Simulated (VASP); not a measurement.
# Al4BiSb3 (I-42m) in VASP: a series of runs, part 2 of 2

VASP 6.6.1. The steps go on from the part before.

## 3. Single point, PBE (32.73 Å³/atom)

This run uses another cell than the first one, of 32.73 Å³/atom.

INCAR reads:

```
  ALGO = Normal
  EDIFF = 1E-7
  ENCUT = 520
  GGA = PE
  ISIF = 2
  ISMEAR = 0
  LASPH = True
  LCHARG = False
  LREAL = False
  LWAVE = False
  NBANDS = 31
  NELM = 100
  PREC = Accurate
  SIGMA = 0.01
```

KPOINTS reads:

```
k-points
0
Gamma
  6 6 6
```

POSCAR reads:

```
Al4BiSb3
1.0
   -3.1987430560      3.1987430560      6.3980318350
    3.1987430560     -3.1987430560      6.3980318350
    3.1987430560      3.1987430560     -6.3980318350
Sb Al Bi
3 4 1
Direct
    0.2500000000      0.7500000000      0.5000000000
    0.5000000000      0.5000000000      0.0000000000
    0.7500000000      0.2500000000      0.5000000000
    0.8719833076      0.3815072447      0.0000000000
    0.1280166924      0.1280166924      0.5095239372
    0.3815072447      0.8719833076      0.0000000000
    0.6184927553      0.6184927553      0.4904760628
    0.0000000000      0.0000000000      0.0000000000
```

Potentials or basis: VASP PAW PBE potentials, release 64 (Sb, Al, Bi_d).

Command:

```bash
cat potpaw_PBE.64/Sb/POTCAR potpaw_PBE.64/Al/POTCAR potpaw_PBE.64/Bi_d/POTCAR > POTCAR
mpirun -np 1 vasp_std > vasp.out
```

OUTCAR:

```text
EDIFF = 1E-7
   ENCUT = 520
   GGA = PE
   ISIF = 2
   ISMEAR = 0
   LASPH = True
   LREAL = False
   NELM = 100
   PREC = Accurate

 ion  position               nearest neighbor table
   1  0.250  0.750  0.500-   5 2.76   6 2.76   4 2.76   7 2.76
   2  0.500  0.500  0.000-   7 2.75   6 2.75   4 2.75   5 2.75
   3  0.750  0.250  0.500-   5 2.76   4 2.76   6 2.76   7 2.76
   4  0.872  0.382  0.000-   2 2.75   1 2.76   3 2.76   8 2.82
[... 1033 lines left out ...]
  Total       -3.7561280     -3.7561280     -3.7574611      0.0000000      0.0000000     -0.0000000
  in kB      -22.9818967    -22.9818967    -22.9900533      0.0000000      0.0000000     -0.0000000
  external PRESSURE =     -22.9846156 kB  Pullay stress =       0.0000000 kB

 VOLUME and BASIS-vectors are now :
 -----------------------------------------------------------------------------
  energy-cutoff  :      520.00
  volume of cell :      261.86
      direct lattice vectors                 reciprocal lattice vectors
    -3.198743056  3.198743056  6.398031835     0.000000000  0.156311398  0.078149033
     3.198743056 -3.198743056  6.398031835     0.156311398  0.000000000  0.078149033
     3.198743056  3.198743056 -6.398031835     0.156311398  0.156311398  0.000000000

 POSITION                                       TOTAL-FORCE (eV/Angst)
 -----------------------------------------------------------------------------------
      3.19874     -0.00000      3.19902        -0.000000      0.000000     -0.000000
      0.00000      0.00000      6.39803        -0.000000      0.000000     -0.000000
     -0.00000      3.19874      3.19902        -0.000000      0.000000      0.000000
     -1.56891      1.56891      8.01987        -0.004992      0.004992     -0.007890
      1.62984      1.62984     -1.62184        -0.004992     -0.004992      0.007890
      1.56891     -1.56891      8.01987         0.004992     -0.004992     -0.007890
      1.56891      1.56891      4.77619         0.004992      0.004992      0.007890
      0.00000      0.00000      0.00000        -0.000000      0.000000     -0.000000
 -----------------------------------------------------------------------------------
    total drift:                                0.000000      0.000000     -0.000001

  FREE ENERGIE OF THE ION-ELECTRON SYSTEM (eV)
  ---------------------------------------------------
  free  energy   TOTEN  =       -32.0256159616 eV

  energy  without entropy=      -32.0256159616  energy(sigma->0) =      -32.02561596
```

stdout:

```text
POSCAR found type information on POSCAR SbAlBi
 POSCAR found :  3 types and       8 ions
 scaLAPACK will be used
 LDA part: xc-table for (Slater+PW92), standard interpolation
 POSCAR, INCAR and KPOINTS ok, starting setup
 FFT: planning ... GRIDC
 FFT: planning ... GRID_SOFT
 FFT: planning ... GRID
 WAVECAR not read
 entering main loop
```

Run time: 7.4 min. Hardware: 1 thread of Oxide Virtual Turin-like, shared host; peak memory 0.59 GiB.

Results:

```yaml
Free_energy: -32.0256 eV
Pressure: -2.3 GPa
Largest_force: 0.011 eV/Å
Band_gap_on_the_k_mesh: 0.40 eV
```

Forces on the atoms (eV/Å):
```
Sb   0.000  0.000  0.000
Sb   0.000  0.000  0.000
Sb   0.000  0.000  0.000
Al  -0.005  0.005 -0.008
Al  -0.005 -0.005  0.008
Al   0.005 -0.005 -0.008
Al   0.005  0.005  0.008
Bi   0.000  0.000  0.000
```

Caveat: spin-orbit coupling is left out, which moves the levels of the heavy elements.

## 4. Single point, r2SCAN (28.31 Å³/atom)

This run uses another cell than the first one, of 28.31 Å³/atom.

POSCAR reads:

```
Al4BiSb3
1.0
   -3.0476718774      3.0476718774      6.0956026509
    3.0476718774     -3.0476718774      6.0956026509
    3.0476718774      3.0476718774     -6.0956026509
Sb Al Bi
3 4 1
Direct
    0.2500000000      0.7500000000      0.5000000000
    0.5000000000      0.5000000000      0.0000000000
    0.7500000000      0.2500000000      0.5000000000
    0.8721411092      0.3811125422      0.0000000000
    0.1278588908      0.1278588908      0.5089714329
    0.3811125422      0.8721411092      0.0000000000
    0.6188874578      0.6188874578      0.4910285671
    0.0000000000      0.0000000000      0.0000000000
```

INCAR.step1 reads:

```
ALGO = Normal ; EDIFF = 1E-4
ENCUT = 520 ; GGA = PE
ISMEAR = 0 ; LASPH = T
LCHARG = F ; LREAL = F
LWAVE = T ; NBANDS = 31
NELM = 60 ; PREC = Accurate
SIGMA = 0.01
```

INCAR.step2 reads:

```
ALGO = Normal ; EDIFF = 1E-6
ENCUT = 520 ; ISIF = 2
ISMEAR = 0 ; ISTART = 1
LASPH = T ; LCHARG = F
LMIXTAU = T ; LREAL = F
LWAVE = F ; METAGGA = R2SCAN
NBANDS = 31 ; NELM = 60
PREC = Accurate ; SIGMA = 0.01
```

KPOINTS is that of step 3.

Command:

```bash
cat potpaw_PBE.64/Sb/POTCAR potpaw_PBE.64/Al/POTCAR potpaw_PBE.64/Bi_d/POTCAR > POTCAR
cp INCAR.step1 INCAR
mpirun -np 1 vasp_std > vasp.out
cp INCAR.step2 INCAR
mpirun -np 1 vasp_std > vasp.out
```

Run time: 26 min. Hardware: 1 thread of Oxide Virtual Turin-like, shared host; peak memory 0.56 GiB.

The run converged. Its results:

| Item | Value |
| --- | --- |
| Free energy | -163.9051 eV |
| Pressure | 3.9 GPa |
| Largest force | 0.044 eV/Å |
| Band gap on the k mesh | 1.16 eV (least direct gap 1.32 eV) |

Forces on the atoms (eV/Å):
```
Sb   0.000  0.000  0.000
Sb   0.000  0.000  0.000
Sb   0.000  0.000  0.000
Al  -0.028  0.028 -0.019
Al  -0.028 -0.028  0.019
Al   0.028 -0.028 -0.019
Al   0.028  0.028  0.019
Bi   0.000  0.000  0.000
```

Levels at points of the mesh, in eV from the valence-band top:
```
           k point  band 19  band 20  band 21  band 22  band 23  band 24
(0.00, 0.00, 0.00)     0.00     0.00     0.00     1.32     1.66     2.03
(0.50, 0.00, 0.00)    -2.00    -1.26    -1.05     2.94     3.00     3.18
(0.50, 0.50, 0.00)    -0.99    -0.88    -0.86     1.50     1.75     2.76
(0.50, 0.50, 0.50)    -1.66    -1.42    -1.42     1.16     1.48     1.67
```

Caveat: the cell stands under pressure; the PAW data sets were made with another functional, which shifts forces and pressure a little; spin-orbit coupling is left out, which moves the levels of the heavy elements.

## 5. Summary

| level | cell | gap on the mesh (eV) | pressure (GPa) | largest force (eV/Å) |
| --- | --- | --- | --- | --- |
| PBE | a = 7.761 Å, angles 131.8, 131.8, 70.5°, 8 atoms | 0.59 | -1.2 | 0.02 |
| PBE | a = 7.836 Å, angles 131.8, 131.8, 70.5°, 8 atoms | 0.40 | -2.3 | 0.01 |
| r2SCAN | a = 7.465 Å, angles 131.8, 131.8, 70.5°, 8 atoms | 1.16 | 3.9 | 0.04 |

Alike in all rows: task single point; potentials or basis VASP PAW PBE potentials, release 64 (Sb, Al, Bi_d); no spin polarisation; k mesh 6 × 6 × 6; cutoff (eV) 520; smearing gaussian 0.01 eV.

Caveats: spin-orbit coupling is left out, which moves the levels of the heavy elements; the cell stands under pressure (at least some runs); the PAW data sets were made with another functional, which shifts forces and pressure a little (at least some runs).

Total energies depend on the potentials used, so only differences within one code and one set of settings carry meaning.
